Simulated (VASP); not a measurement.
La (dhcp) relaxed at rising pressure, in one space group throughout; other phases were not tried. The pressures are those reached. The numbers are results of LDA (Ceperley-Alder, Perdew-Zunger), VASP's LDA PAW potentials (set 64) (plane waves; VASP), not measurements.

```
P (GPa)  V (Å³/atom)   k-mesh
-------  -----------  -------
-0.01         32.162  10×10×3
5.03          28.109  10×10×3
10.07         25.424  11×11×3
19.98         22.031  11×11×3
29.96         20.371  12×12×3
```

The k-meshes are coarse, with three points along c, and change along the series; their convergence wasn't tested. The cell's shape doesn't change smoothly: c/a is highest at 19.98 GPa and lower again at 29.96 GPa, where the mesh changes. The volumes scatter about a smooth curve, and this may be an error of the meshes rather than a property of La.

Task: Fit an equation of state and predict the volume at 45.03 GPa.

Result: Least squares on the third-order Birch-Murnaghan form, P = (3B0/2)(y⁷ − y⁵)[1 + (3/4)(B′ − 4)(y² − 1)] with y = (V0/V)^(1/3), gives V0 = 32.639 Å³/atom, B0 = 23 GPa and B′ = 4.3, and so 18.394 Å³/atom. The run gave 18.665 Å³/atom, +1.5 % from the fit. The fit also misses the row at 19.98 GPa, though by a smaller share, so this difference can't be put down to the extrapolation alone and may be no more than mesh error. The fitted V0, B0 and B′ carry the same uncertainty.

Pressures at which the relaxation failed are left out.
